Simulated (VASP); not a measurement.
Crystal: SrHg2.

```xyz
3
Lattice="4.3880 0.0000 0.0000 0.0000 4.3880 0.0000 0.0000 0.0000 5.2998" Properties=species:S:1:pos:R:3 pbc="T T T"
Sr    2.1940    2.1940    0.0000
Hg    0.0000    0.0000    0.0000
Hg    2.1940    2.1940    2.6499
```

The cell was built by a generator and needn't be a form met in nature.

The cell isn't the ideal one: random cell by space group and Wyckoff sites (P4/mmm, No. 123).

```yaml
Program: VASP 6.6.1
Task: relaxation of cell and atoms
Functional: PBE
Potentials_or_basis: VASP PAW PBE potentials, release 64 (Sr_sv, Hg)
Cutoff: 600 eV
k_mesh: 4 × 4 × 4
Occupations: gaussian, width 0.1 eV
Spin: no spin polarisation
```

At the start: pressure 9.7 GPa; volume 34.02 Å³/atom.

Task: How do energy, volume and symmetry change on relaxing?

Result: Over 8 steps the energy falls by 454.8 meV/atom and the volume is 49.21 Å³/atom (+44.7 %); space group P4/mmm (No. 123, to 0.05 Å).

Step by step:
| step | energy change (eV) | largest force (eV/Å) | pressure (GPa) | volume (Å³) |
| --- | --- | --- | --- | --- |
| 1 | 0.0000 | 0.0000 | 9.66 | 102.05 |
| 2 | -1.3241 | 0.0000 | 1.13 | 134.15 |
| 3 | -1.3390 | 0.0000 | 0.85 | 137.06 |
| 4 | -1.3475 | 0.0000 | 0.37 | 142.97 |
| 5 | -1.3477 | 0.0000 | 0.46 | 141.76 |
| 6 | -1.3474 | 0.0000 | 0.52 | 140.91 |
| 7 | -1.3615 | 0.0000 | 0.22 | 144.16 |
| 8 | -1.3645 | 0.0000 | -0.07 | 147.64 |

Final structure:
```
Sr Hg
1.0
     4.69950    0.00000    0.00000
     0.00000    4.69950    0.00000
     0.00000    0.00000    6.68495
Sr Hg
1 2
Cartesian
  2.3497 2.3497 0.0000
  0.0000 0.0000 0.0000
  2.3497 2.3497 3.3425
```

Caveat: the volume moved by over 15 % at a fixed basis, so the end points are rough.

The PBE cell relaxation behind this (3 atoms in its input) took 2 min of wall time on one MPI rank of Intel Xeon 6975P-C (Granite Rapids). Launch command: `mpirun -np 1 vasp_std > vasp.out`. The host was shared with other jobs, which can slow a run.
